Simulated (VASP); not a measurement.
Method: PBEsol GGA, VASP's PBE PAW potentials (set 64) (plane waves; VASP).

Input for VASP

**POSCAR**
```
Sn
1
    0.0000000000     3.2689568385     3.2689568385
    3.2689568385     0.0000000000     3.2689568385
    3.2689568385     3.2689568385     0.0000000000
Sn
2
Direct
  0.0000000000   0.0000000000   0.0000000000
  0.2500000000   0.2500000000   0.2500000000
```

### INCAR
```
! general
SYSTEM  = Sn
PREC    = Accurate
ENCUT   = 500
LREAL   = .FALSE.
LASPH   = .TRUE.

! electronic loop
EDIFF   = 1E-6
NELM    = 100
ALGO    = Normal
LMAXMIX = 4

! smearing
ISMEAR  = 1
SIGMA   = 0.1

! functional
GGA     = PS

! ions
IBRION  = 2
NSW     = 40
ISIF    = 3
EDIFFG  = -0.02
PSTRESS = 50

! output
LWAVE   = .FALSE.
LCHARG  = .FALSE.
```

**KPOINTS**
```
kpoints
0
Gamma
  10 10 10
0 0 0
```

POTCAR, in this order: Sn_d (PBE.64 set). Program: vasp_std.

The resulting files:

File OSZICAR:
```
       N       E                     dE             d eps       ncg     rms          rms(c)
DAV:   1     0.201673527409E+03    0.20167E+03   -0.14778E+04  1692   0.216E+03
DAV:   2     0.103511077714E+02   -0.19132E+03   -0.18943E+03  1696   0.431E+02
DAV:   3    -0.795273226356E+01   -0.18304E+02   -0.18204E+02  1944   0.143E+02
DAV:   4    -0.853755524577E+01   -0.58482E+00   -0.58414E+00  1858   0.280E+01
DAV:   5    -0.856195100515E+01   -0.24396E-01   -0.24395E-01  2312   0.530E+00    0.319E+00
DAV:   6    -0.849453447916E+01    0.67417E-01   -0.44675E-02  2074   0.314E+00    0.181E+00
DAV:   7    -0.846147114815E+01    0.33063E-01   -0.60078E-02  1912   0.291E+00    0.170E-01
DAV:   8    -0.846235757962E+01   -0.88643E-03   -0.66391E-03  1782   0.110E+00    0.639E-02
DAV:   9    -0.846264267145E+01   -0.28509E-03   -0.39065E-04  2134   0.143E-01    0.161E-02
DAV:  10    -0.846264681929E+01   -0.41478E-05   -0.20933E-05  2096   0.506E-02    0.556E-03
DAV:  11    -0.846264860552E+01   -0.17862E-05   -0.31112E-06  1386   0.120E-02    0.139E-03
DAV:  12    -0.846264868755E+01   -0.82031E-07   -0.15483E-07   906   0.608E-03
   1 F= -.62823451E+01 E0= -.62821748E+01  d E =-.628235E+01
       N       E                     dE             d eps       ncg     rms          rms(c)
DAV:   1    -0.168662393187E+02   -0.84036E+01   -0.15534E+02  1908   0.184E+02    0.166E+01
DAV:   2    -0.954069596336E+01    0.73255E+01   -0.17292E+01  2110   0.832E+01    0.653E+00
DAV:   3    -0.828294643827E+01    0.12577E+01   -0.30516E+00  2194   0.297E+01    0.146E+00
DAV:   4    -0.818545869591E+01    0.97488E-01   -0.19145E-01  2076   0.368E+00    0.220E-01
DAV:   5    -0.818481150364E+01    0.64719E-03   -0.59200E-03  2298   0.106E+00    0.129E-01
DAV:   6    -0.818416544325E+01    0.64606E-03   -0.17153E-03  1776   0.529E-01    0.292E-02
DAV:   7    -0.818414876822E+01    0.16675E-04   -0.13590E-04  2196   0.175E-01    0.104E-02
DAV:   8    -0.818415343094E+01   -0.46627E-05   -0.30677E-05  1742   0.586E-02    0.679E-03
DAV:   9    -0.818415327020E+01    0.16075E-06   -0.31165E-06  1514   0.264E-02
   2 F= -.63312818E+01 E0= -.63313274E+01  d E =-.489367E-01
       N       E                     dE             d eps       ncg     rms          rms(c)
DAV:   1    -0.973497390983E+01   -0.15508E+01   -0.32139E+01  1856   0.111E+02    0.617E+00
DAV:   2    -0.865724104206E+01    0.10777E+01   -0.18243E+00  2154   0.246E+01    0.283E+00
DAV:   3    -0.838782719046E+01    0.26941E+00   -0.87273E-01  2200   0.159E+01    0.400E-01
DAV:   4    -0.837536408895E+01    0.12463E-01   -0.51469E-02  2154   0.320E+00    0.139E-01
DAV:   5    -0.837404335182E+01    0.13207E-02   -0.26491E-03  2200   0.834E-01    0.477E-02
DAV:   6    -0.837383953255E+01    0.20382E-03   -0.33834E-04  2000   0.192E-01    0.127E-02
DAV:   7    -0.837383515891E+01    0.43736E-05   -0.23810E-05  2214   0.618E-02    0.448E-03
DAV:   8    -0.837383668609E+01   -0.15272E-05   -0.16645E-06  1390   0.123E-02    0.252E-03
DAV:   9    -0.837383670586E+01   -0.19766E-07   -0.87226E-07   854   0.175E-02
   3 F= -.63919314E+01 E0= -.63919381E+01  d E =-.109586E+00
```

File OUTCAR:
```
------------------------ aborting loop because EDIFF is reached ----------------------------------------
  FORCE on cell =-STRESS in cart. coord.  units (eV):
  Direction    XX          YY          ZZ          XY          YZ          ZX
  --------------------------------------------------------------------------------------
  Total        1.9723266      1.9723266      1.9723266      0.0000000      0.0000000     -0.0000000
  in kB       49.7583470     49.7583470     49.7583470      0.0000000      0.0000000     -0.0000000
  external PRESSURE =      -0.2416530 kB  Pullay stress =      50.0000000 kB
  volume of cell :       63.51
      direct lattice vectors                 reciprocal lattice vectors
     0.000000000  3.166633679  3.166633679    -0.157896382  0.157896382  0.157896382
     3.166633679  0.000000000  3.166633679     0.157896382 -0.157896382  0.157896382
     3.166633679  3.166633679  0.000000000     0.157896382  0.157896382 -0.157896382
 POSITION                                       TOTAL-FORCE (eV/Angst)
 -----------------------------------------------------------------------------------
      0.00000      0.00000      0.00000         0.000000      0.000000      0.000000
      1.58332      1.58332      1.58332        -0.000000     -0.000000     -0.000000
 -----------------------------------------------------------------------------------
    total drift:                                0.000000      0.000000      0.000000
  FREE ENERGIE OF THE ION-ELECTRON SYSTEM (eV)
  ---------------------------------------------------
  free  energy   TOTEN  =        -8.3738367059 eV

  energy  without entropy=       -8.3738568189  energy(sigma->0) =       -8.37384341
  enthalpy is  TOTEN    =        -6.3919314154 eV   P V=        1.9819052904

 reached required accuracy - stopping structural energy minimisation
```
(Selected blocks of OUTCAR.)

**CONTCAR**
```
Sn
   1.00000000000000
     0.0000000000000000    3.1666336791547076    3.1666336791547076
     3.1666336791547076    0.0000000000000000    3.1666336791547076
     3.1666336791547076    3.1666336791547076    0.0000000000000000
  Sn
     2
Direct
     0.0000000000000000    0.0000000000000000    0.0000000000000000
     0.2500000000000000    0.2500000000000000    0.2500000000000000
```

Energy and stress use the plane-wave basis of the starting cell.

The compound is Sn in the diamond structure, grey tin, stable below 13 °C at ambient pressure. This run relaxes it under an external pressure of 5 GPa, where white tin is the stable phase, so the result is a compressed metastable crystal. Symmetry was kept, so distortions that lower it aren't found.
